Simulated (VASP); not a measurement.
OSZICAR of a VASP run on CsCl (CsCl type):

File OSZICAR:
```
       N       E                     dE             d eps       ncg     rms          rms(c)
DAV:   1     0.913497341018E+02    0.91350E+02   -0.59013E+03   480   0.929E+02
DAV:   2    -0.328756916331E+00   -0.91678E+02   -0.84086E+02   756   0.179E+02
DAV:   3    -0.687355885210E+01   -0.65448E+01   -0.65210E+01   596   0.530E+01
DAV:   4    -0.693918219163E+01   -0.65623E-01   -0.65595E-01   572   0.683E+00
DAV:   5    -0.694011414848E+01   -0.93196E-03   -0.93187E-03   604   0.784E-01    0.231E+00
DAV:   6    -0.656908529162E+01    0.37103E+00   -0.63900E-01   560   0.461E+00    0.177E+00
DAV:   7    -0.652455919681E+01    0.44526E-01   -0.20591E-01   648   0.256E+00    0.104E+00
DAV:   8    -0.652533268886E+01   -0.77349E-03   -0.14558E-02   608   0.914E-01    0.137E-01
DAV:   9    -0.652569684350E+01   -0.36415E-03   -0.34783E-03   624   0.384E-01    0.117E-01
DAV:  10    -0.652582470975E+01   -0.12787E-03   -0.27343E-04   584   0.138E-01    0.211E-02
DAV:  11    -0.652584224684E+01   -0.17537E-04   -0.38538E-05   632   0.454E-02    0.593E-03
DAV:  12    -0.652584195539E+01    0.29145E-06   -0.88925E-06   600   0.189E-02
   1 F= -.65258420E+01 E0= -.65258420E+01  d E =-.526479E-13
```

Q: Which electronic solver shows in the log?

A: It is blocked Davidson (ALGO = Normal, or the opening steps of other solvers). The INCAR had ALGO = Normal.

Q: Can the final energy be trusted as converged?

A: Self-consistency was reached. It stopped with EDIFF = 1E-6, NELM = 100 (PBE GGA, plane waves, VASP's PBE PAW potentials (set 64)).

The compound is CsCl in the CsCl type structure. The cell was not relaxed at this level. The run is one of a series of settings (KPOINTS 8×8×8 Monkhorst-Pack mesh against the base run), some of them coarse on purpose.
